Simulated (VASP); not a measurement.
# LaGe (Fd-3m) in VASP: notebook

LaGe is run at these levels: PBE; tasks: single point, relaxation of cell and atoms.

Program: VASP 6.6.1. These are calculated values, not measurements. Logs are shortened: lines on timing, memory, paths and dates and some standing lists are left out, and cuts for length are marked.

### 1 The cell of the first run

Symmetry: Fd-3m, No. 227, cubic system. Conventional cell: a = 7.416 Å, b = 7.416 Å, c = 7.416 Å, α = 90.00°, β = 90.00°, γ = 90.00°. La (site symmetry -43m) has 4 La at 3.21 Å and 10 Ge at 3.21 to 3.71 Å within 4.2 Å. Within 4.2 Å of Ge (site symmetry -43m) lie 10 La at 3.21 to 3.71 Å and 4 Ge at 3.21 Å.

The cell is a made-up structure, not a measured phase.

### 2 Single point, PBE

File INCAR:

```
ALGO     = Normal         # electronic algorithm
EDIFF    = 1E-6           # SCF threshold, eV
ENCUT    = 520            # plane-wave cutoff, eV
GGA      = PE             # functional
ISIF     = 2              # what is computed and relaxed
ISMEAR   = 0              # smearing method
LASPH    = T              # aspherical terms in the spheres
LCHARG   = T              # write CHGCAR
LELF     = T              # ELF
LREAL    = F              # projectors in reciprocal space
LVHAR    = T            
LWAVE    = F              # write WAVECAR
NBANDS   = 33             # bands
NELM     = 100            # most SCF steps
PREC     = Accurate       # precision mode
SIGMA    = 0.1            # smearing width, eV
```

File KPOINTS:

```
k-points
0
Gamma
  12 12 12
```

File POSCAR:

```
LaGe
1.0
    0.0000000000      3.7080547436      3.7080547436
    3.7080547436      0.0000000000      3.7080547436
    3.7080547436      3.7080547436      0.0000000000
La Ge
2 2
Direct
    0.0000000000      0.0000000000      0.0000000000
    0.2500000000      0.2500000000      0.2500000000
    0.5000000000      0.5000000000      0.5000000000
    0.7500000000      0.7500000000      0.7500000000
```

Potentials or basis: VASP PAW PBE potentials, release 64 (La, Ge_d).

The run is started by

```sh
cat potpaw_PBE.64/La/POTCAR potpaw_PBE.64/Ge_d/POTCAR > POTCAR
mpirun -np 1 vasp_std > vasp.out
```

OUTCAR:

```text
EDIFF = 1E-6
   ENCUT = 520
   GGA = PE
   ISIF = 2
   ISMEAR = 0
   LASPH = T
   LREAL = F
   NELM = 100
   PREC = Accurate

 ion  position               nearest neighbor table
   1  0.000  0.000  0.000-   4 3.21   4 3.21   4 3.21   2 3.21   4 3.21   2 3.21   2 3.21   2 3.21

   2  0.250  0.250  0.250-   1 3.21   1 3.21   1 3.21   1 3.21   3 3.21   3 3.21   3 3.21   3 3.21

   3  0.500  0.500  0.500-   2 3.21   2 3.21   2 3.21   2 3.21
   4  0.750  0.750  0.750-   1 3.21   1 3.21   1 3.21   1 3.21

  LATTYP: Found a face centered cubic cell.
 ALAT       =     7.4161094872

  Lattice vectors:

 A1 = (   0.0000000000,   3.7080547436,   3.7080547436)
 A2 = (   3.7080547436,   0.0000000000,   3.7080547436)
 A3 = (   3.7080547436,   3.7080547436,   0.0000000000)

Analysis of symmetry for initial positions (statically):
=====================================================================
 Subroutine PRICEL returns:
 Original cell was already a primitive cell.

 Routine SETGRP: Setting up the symmetry group for a
 face centered cubic supercell.

 Subroutine GETGRP returns: Found 48 space group operations
 (whereof 24 operations were pure point group operations)
 out of a pool of 48 trial point group operations.

The static configuration has the point symmetry T_d .
 The point group associated with its full space group is O_h .

Analysis of symmetry for dynamics (positions and initial velocities):
=====================================================================
 Subroutine PRICEL returns:
 Original cell was already a primitive cell.

 Routine SETGRP: Setting up the symmetry group for a
 face centered cubic supercell.

 Subroutine GETGRP returns: Found 48 space group operations
 (whereof 24 operations were pure point group operations)
 out of a pool of 48 trial point group operations.

The dynamic configuration has the point symmetry T_d .
 The point group associated with its full space group is O_h .

 Subroutine INISYM returns: Found 48 space group operations
 (whereof 24 operations are pure point group operations),
 and found     1 'primitive' translations

----------------------------------------------------------------------------------------

                                     Primitive cell

  volume of cell :     101.9691

  direct lattice vectors                    reciprocal lattice vectors
     0.000000000  3.708054744  3.708054744    -0.134841591  0.134841591  0.134841591
     3.708054744  0.000000000  3.708054744     0.134841591 -0.134841591  0.134841591
     3.708054744  3.708054744  0.000000000     0.134841591  0.134841591 -0.134841591

  length of vectors
     5.243981308  5.243981308  5.243981308     0.233552486  0.233552486  0.233552486

  position of ions in fractional coordinates (direct lattice)
     0.000000000  0.000000000  0.000000000
     0.250000000  0.250000000  0.250000000
     0.500000000  0.500000000  0.500000000
     0.750000000  0.750000000  0.750000000

  ion indices of the primitive-cell ions
   primitive index   ion index
                 1           1
                 2           2
                 3           3
                 4           4

----------------------------------------------------------------------------------------

 KPOINTS: k-points

Automatic generation of k-mesh.
 Grid dimensions read from file:
 generate k-points for:   12   12   12

 Generating k-lattice:

  Cartesian coordinates                     Fractional coordinates (reciprocal lattice)
    -0.011236799  0.011236799  0.011236799     0.083333333  0.000000000  0.000000000
     0.011236799 -0.011236799  0.011236799     0.000000000  0.083333333  0.000000000
     0.011236799  0.011236799 -0.011236799     0.000000000  0.000000000  0.083333333

  Length of vectors
     0.019462707  0.019462707  0.019462707

  Shift w.r.t. Gamma in fractional coordinates (k-lattice)
     0.000000000  0.000000000  0.000000000

 Subroutine IBZKPT returns following result:
 ===========================================

 Found     72 irreducible k-points:

 Following reciprocal coordinates:
            Coordinates               Weight
  0.000000  0.000000  0.000000      1.000000
  0.083333  0.000000  0.000000      8.000000
  0.166667  0.000000  0.000000      8.000000
  0.250000  0.000000  0.000000      8.000000
  0.333333  0.000000  0.000000      8.000000
  0.416667  0.000000  0.000000      8.000000
[... 16 lines left out ...]
  0.500000  0.166667  0.000000     24.000000
 -0.416667  0.166667  0.000000     24.000000
 [... further k-points ...]
   k-points           NKPTS =     72   k-points in BZ     NKDIM =     72   number of bands    NBANDS=     33
   number of dos      NEDOS =    301   number of ions     NIONS =      4
   total plane-waves  NPLWV =  64000
   dimension x,y,z NGX =    40 NGY =   40 NGZ =   40
   dimension x,y,z NGXF=    80 NGYF=   80 NGZF=   80
   ions per type =               2   2
   NGX,Y,Z   is equivalent  to a cutoff of  12.68, 12.68, 12.68 a.u.
   NGXF,Y,Z  is equivalent  to a cutoff of  25.36, 25.36, 25.36 a.u.
 SYSTEM =  unknown system
   PREC   = accura    normal or accurate (medium, high low for compatibility)
   ISTART =      0    job   : 0-new  1-cont  2-samecut
   ICHARG =      2    charge: 1-file 2-atom 10-const
   ISPIN  =      1    spin polarized calculation?
   LNONCOLLINEAR =      F non collinear calculations
   LSORBIT =      F    spin-orbit coupling
   LASPH  =      T    aspherical Exc in radial PAW
   ENCUT  =  520.0 eV  38.22 Ry    6.18 a.u.   9.75  9.75  9.75*2*pi/ulx,y,z
   NELM   =    100;   NELMIN=  2; NELMDL= -5     # of ELM steps
   EDIFF  = 0.1E-05   stopping-criterion for ELM
   LREAL  =      F    real-space projection
   EDIFFG = 0.1E-04   stopping-criterion for IOM
   NSW    =      0    number of steps for IOM
   IBRION =     -1    ionic relax: 0-MD 1-quasi-New 2-CG
   NFREE  =      0    steps in history (QN), initial steepest desc. (CG)
   ISIF   =      2    stress and relaxation
   ISYM   =      2    0-nonsym 1-usesym 2-fastsym
   POTIM  = 0.5000    time-step for ionic-motion
   TEBEG  =    0.0;   TEEND  =   0.0 temperature during run
   PSTRESS=    0.0 pullay stress
   NELECT =      50.0000    total number of electrons
   NUPDOWN=      -1.0000    fix difference up-down
   EMIN   =  10.00;   EMAX   =-10.00  energy-range for DOS
   EFERMI =   0.00;   METHOD = LEGACY
   ISMEAR =     0;   SIGMA  =   0.10  broadening in eV -4-tet -1-fermi 0-gaus
   EFERMI_NEDOS =   21; number of points for ismear=-14 and -15
   IALGO  =     38    algorithm
   IMIX   =      4    mixing-type and parameters
     AMIX     =   0.40;   BMIX     =  1.00
     AMIX_MAG =   1.60;   BMIX_MAG =  1.00
  volume/ion in A,a.u.               =      25.49       172.03
  Fermi-wavevector in a.u.,A,eV,Ry     =   1.290948  2.439538 22.674739  1.666546
  Thomas-Fermi vector in A             =   2.422748
   LORBIT       =      0    0 simple, 1 ext, 2 COOP (PROOUT), +10 PAW based schemes
   GGA     = PE    functional components
   LHFCALC =     F    Hartree Fock is set to
   AEXX    =    0.0000 exact exchange contribution
   IVDW    =     0    specifies the selected vdW correction
   LEPSILON=     F    determine dielectric tensor
   LRPA    =     F    only Hartree local field effects (RPA)
 non-spin polarized calculation
 Gauss-broadening in eV      SIGMA  =   0.10
  energy-cutoff  :      520.00
  volume of cell :      101.97
 maximum number of plane-waves:      2778
   NGX = 19   NGY = 19   NGZ = 19

 number of electron      50.0000007 magnetization

 Free energy of the ion-electron system (eV)
  ---------------------------------------------------
  ext. energy  EPLUGINS =         0.00000000
  ---------------------------------------------------
  free energy    TOTEN  =       -19.44453017 eV

  energy without entropy =      -19.42777751  energy(sigma->0) =      -19.43615384

 E-fermi :   8.2007     XC(G=0): -10.5706

 val. band max:        8.2003444623   @ k =   0.4167   0.3333   0.0000
 cond. band min:       8.2047289909   @ k =  -0.4167   0.3333   0.0000
 fundamental gap:      0.0043845286
 Fermi energy:         8.2007326652

 k-point     1 :       0.0000    0.0000    0.0000
  band No.  band energies     occupation
      1     -24.8051      2.00000
      2     -24.1436      2.00000
      3     -15.8523      2.00000
      4     -15.8523      2.00000
      5     -15.8523      2.00000
      6     -15.8446      2.00000
[... 25 lines left out ...]
     32       9.9939      0.00000
     33      10.1748      0.00000

 k-point     2 :       0.0833    0.0000    0.0000
  band No.  band energies     occupation
      1     -24.7970      2.00000
      2     -24.1525      2.00000
      3     -15.8526      2.00000
      4     -15.8526      2.00000
      5     -15.8519      2.00000
      6     -15.8442      2.00000
[... 25 lines left out ...]
     32       9.9936      0.00000
     33      10.2012      0.00000

 k-point     3 :       0.1667    0.0000    0.0000
  band No.  band energies     occupation
      1     -24.7739      2.00000
      2     -24.1781      2.00000
      3     -15.8532      2.00000
      4     -15.8532      2.00000
      5     -15.8511      2.00000
      6     -15.8432      2.00000
[... 25 lines left out ...]
     32       9.9996      0.00000
     33      10.1904      0.00000

 k-point     4 :       0.2500    0.0000    0.0000
  band No.  band energies     occupation
      1     -24.7388      2.00000
      2     -24.2165      2.00000
      3     -15.8538      2.00000
      4     -15.8538      2.00000
      5     -15.8501      2.00000
      6     -15.8423      2.00000
[... 673 lines left out ...]
     32       9.9792      0.00000
     33      10.2123      0.00000

 k-point    23 :       0.5000    0.1667    0.0000
  band No.  band energies     occupation
      1     -24.6242      2.00000
      2     -24.3388      2.00000
      3     -15.8551      2.00000
      4     -15.8549      2.00000
      5     -15.8471      2.00000
      6     -15.8400      2.00000
[... 25 lines left out ...]
     32      10.0132      0.00000
     33      10.2532      0.00000

 k-point    24 :      -0.4167    0.1667    0.0000
  band No.  band energies     occupation
      1     -24.6196      2.00000
      2     -24.3437      2.00000
      3     -15.8552      2.00000
      4     -15.8550      2.00000
      5     -15.8469      2.00000
      6     -15.8399      2.00000
[... 25 lines left out ...]
     32      10.0560      0.00000
     33      10.1636      0.00000

 [... further k-points ...]

------------------------ aborting loop because EDIFF is reached ----------------------------------------

  FORCE on cell =-STRESS in cart. coord.  units (eV):
  Direction    XX          YY          ZZ          XY          YZ          ZX
  --------------------------------------------------------------------------------------
  -------------------------------------------------------------------------------------
  Total       -0.0260179     -0.0260179     -0.0260179     -0.0000000     -0.0000000     -0.0000000
  in kB       -0.4088039     -0.4088039     -0.4088039     -0.0000000     -0.0000000     -0.0000000
  external PRESSURE =      -0.4088039 kB  Pullay stress =       0.0000000 kB

 VOLUME and BASIS-vectors are now :
 -----------------------------------------------------------------------------
  energy-cutoff  :      520.00
  volume of cell :      101.97
      direct lattice vectors                 reciprocal lattice vectors
     0.000000000  3.708054744  3.708054744    -0.134841591  0.134841591  0.134841591
     3.708054744  0.000000000  3.708054744     0.134841591 -0.134841591  0.134841591
     3.708054744  3.708054744  0.000000000     0.134841591  0.134841591 -0.134841591

 POSITION                                       TOTAL-FORCE (eV/Angst)
 -----------------------------------------------------------------------------------
      0.00000      0.00000      0.00000         0.000000      0.000000      0.000000
      1.85403      1.85403      1.85403        -0.000000     -0.000000     -0.000000
      3.70805      3.70805      3.70805         0.000000      0.000000      0.000000
      5.56208      5.56208      5.56208        -0.000000     -0.000000     -0.000000
 -----------------------------------------------------------------------------------
    total drift:                               -0.000000     -0.000000      0.000000

  FREE ENERGIE OF THE ION-ELECTRON SYSTEM (eV)
  ---------------------------------------------------
  free  energy   TOTEN  =       -19.4445301702 eV

  energy  without entropy=      -19.4277775065  energy(sigma->0) =      -19.43615384
```

It took 3.8 min on 1 thread of Intel Xeon Platinum 8259CL at 2.50GHz (Skylake/Cascade Lake), shared host; peak memory 0.41 GiB.

What came out:

```
Free energy            : -19.4445 eV
Pressure               : 0.0 GPa
Band gap on the k mesh : zero (bands 25 and 26 overlap by 1.35 eV)
```

Levels at points of the mesh, in eV from the Fermi level:
```csv
k point,band 22,band 23,band 24,band 25,band 26,band 27,band 28,band 29
"(0.00, 0.00, 0.00)",-2.18,-2.18,-0.83,-0.83,-0.34,-0.34,-0.34,1.52
"(0.50, 0.00, 0.00)",-2.90,-1.81,-0.78,-0.78,0.53,1.65,1.78,1.78
"(0.50, 0.50, 0.00)",-2.19,-0.81,-0.81,0.76,0.76,0.88,0.88,1.09
```

Caveat: spin-orbit coupling is left out, which moves the levels of the heavy elements.

### 3 Relaxation of cell and atoms, PBE

This run uses another cell than the first one, of 24.75 Å³/atom.

File INCAR:

```
SYSTEM = LaGe
ALGO     = Normal         ! electronic algorithm
EDIFF    = 1E-6           ! SCF threshold, eV
EDIFFG   = -0.01          ! ionic threshold
ENCUT    = 600            ! plane-wave cutoff, eV
GGA      = PE             ! functional
IBRION   = 2              ! ionic algorithm
ISIF     = 3              ! what is computed and relaxed
ISMEAR   = 0              ! smearing method
LASPH    = .TRUE.         ! aspherical terms in the spheres
LCHARG   = .FALSE.        ! write CHGCAR
LREAL    = .FALSE.        ! projectors in reciprocal space
LWAVE    = .FALSE.        ! write WAVECAR
NELM     = 100            ! most SCF steps
NSW      = 100            ! ionic steps
PREC     = Accurate       ! precision mode
SIGMA    = 0.1            ! smearing width, eV
```

File KPOINTS:

```
k-points
0
G
  12 12 12
  0 0 0
```

File POSCAR:

```
LaGe
1.0
    0.0000000000      3.6718197000      3.6718197000
    3.6718197000      0.0000000000      3.6718197000
    3.6718197000      3.6718197000      0.0000000000
La Ge
2 2
Direct
    0.0000000000      0.0000000000      0.0000000000
    0.2500000000      0.2500000000      0.2500000000
    0.5000000000      0.5000000000      0.5000000000
    0.7500000000      0.7500000000      0.7500000000
```

Potentials or basis: VASP PAW PBE potentials, release 64 (La, Ge_d).

The run is started by

```sh
cat potpaw_PBE.64/La/POTCAR potpaw_PBE.64/Ge_d/POTCAR > POTCAR
mpirun -np 1 vasp_std > vasp.out
```

Run time: 15 min. Hardware: 1 thread of Intel Xeon Platinum 8259CL at 2.50GHz (Skylake/Cascade Lake), shared host; peak memory 0.47 GiB.

Results (log left out):

```
Free energy                           : -19.4455 eV
Relaxed volume                        : 25.47 Å³/atom
Relaxed cell                          : a = 5.242 Å, b = 5.242 Å, c = 5.242 Å, α = 60.00°, β = 60.00°, γ = 60.00°
Space group after relaxing (to 0.1 Å) : Fd-3m (No. 227)
Energy gained by relaxing             : 3.7 meV/atom
Ionic steps                           : 3
Pressure after relaxing               : 0.0 GPa
Band gap on the k mesh                : zero (bands 25 and 26 overlap by 1.35 eV)
```

The path:
| step | energy change (eV) | largest force (eV/Å) | pressure (GPa) | volume (Å³) |
| --- | --- | --- | --- | --- |
| 1 | 0.0000 | 0.0000 | 1.70 | 99.01 |
| 2 | -0.0132 | 0.0000 | -0.50 | 102.83 |
| 3 | -0.0147 | 0.0000 | 0.00 | 101.87 |

Final structure:
```yaml
crystal:
  lattice:
    - [0.00000, 3.70680, 3.70680]
    - [3.70680, 0.00000, 3.70680]
    - [3.70680, 3.70680, 0.00000]
  atoms:
    - { symbol: La, position: [0.00000, 0.00000, 0.00000] }
    - { symbol: La, position: [0.25000, 0.25000, 0.25000] }
    - { symbol: Ge, position: [0.50000, 0.50000, 0.50000] }
    - { symbol: Ge, position: [0.75000, 0.75000, 0.75000] }
```

Levels at points of the mesh, in eV from the Fermi level:
```
           k point  band 23  band 24  band 25  band 26  band 27  band 28
(0.00, 0.00, 0.00)    -2.18    -0.83    -0.83    -0.34    -0.34    -0.34
(0.50, 0.00, 0.00)    -1.81    -0.79    -0.79     0.54     1.66     1.79
(0.50, 0.50, 0.00)    -0.81    -0.81     0.76     0.76     0.88     0.88
```

Caveat: spin-orbit coupling is left out, which moves the levels of the heavy elements.

(Continued in part 2 of 2.)
